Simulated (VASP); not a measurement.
Input for VASP

**INCAR**
```
SYSTEM = Bi
PREC = Accurate
ENCUT = 400
EDIFF = 1E-6
NELM = 100
ALGO = Normal
LREAL = .FALSE.
LASPH = .TRUE.
ISMEAR = 1
SIGMA = 0.1
GGA = PE
LMAXMIX = 4
LWAVE = .FALSE.
LCHARG = .FALSE.
ISIF = 2
LSORBIT = .TRUE.
MAGMOM = 0 0 0 0 0 0
GGA_COMPAT = .FALSE.
```

File KPOINTS:
```
Automatic mesh
0
Gamma
7 7 7
0 0 0
```

### POSCAR
```
Bi
1
    4.2491360000    -2.3205000000     0.0000000000
    4.2491360000     2.3205000000     0.0000000000
    2.9818850000     0.0000000000     3.8142160000
Bi
2
Direct
  0.2340000000   0.2340000000   0.2340000000
  0.7660000000   0.7660000000   0.7660000000
```

POTCAR, in this order: Bi_d (PBE.64 set). Program: vasp_std.

The run wrote:

File standard output:
```
 POSCAR found type information on POSCAR Bi
 POSCAR found :  1 types and       2 ions
 Reading from existing POTCAR

 -----------------------------------------------------------------------------
|                                                                             |
|     EEEEEEE  RRRRRR   RRRRRR   OOOOOOO  RRRRRR      ###     ###     ###     |
|     E        R     R  R     R  O     O  R     R     ###     ###     ###     |
|     E        R     R  R     R  O     O  R     R     ###     ###     ###     |
|     EEEEE    RRRRRR   RRRRRR   O     O  RRRRRR       #       #       #      |
|     E        R   R    R   R    O     O  R   R                               |
|     E        R    R   R    R   O     O  R    R      ###     ###     ###     |
|     EEEEEEE  R     R  R     R  OOOOOOO  R     R     ###     ###     ###     |
|                                                                             |
|     ERROR: Noncollinear calculations require that VASP is compiled          |
|     without the flag -DNGXhalf and-DNGZhalf.                                |
|     You probably tried to run a noncollinear calculation                    |
|     (LNONCOLLINEAR=T) with the executable vasp_std. Use vasp_ncl            |
|     instead!                                                                |
|                                                                             |
|       ---->  I REFUSE TO CONTINUE WITH THIS SICK JOB ... BYE!!! <----       |
|                                                                             |
 -----------------------------------------------------------------------------
```

Question: From input and log, find the fault in this run and mend it.

Answer: The cause: LSORBIT needs the non-collinear program vasp_ncl. VASP stops with an error: ERROR: Noncollinear calculations require that VASP is compiled without the flag -DNGXhalf and-DNGZhalf. You probably tried to run a noncollinear calculation (LNONCOLLINEAR=T) with the executable vasp_std. Use vasp_ncl instead! ----> I REFUSE TO CONTINUE WITH THIS SICK JOB ... BYE!!! <---- To mend it, run vasp_ncl.

The mended run (PBE GGA with spin-orbit coupling, plane waves, VASP's PBE PAW potentials (set 64)) converges, and its OSZICAR ends with
```
   1 F= -.94219121E+01 E0= -.94218710E+01  d E =-.123317E-03  mag=     0.0000     0.0000     0.0000
```

The compound is Bi in the a7 structure. The cell was not relaxed at this level.
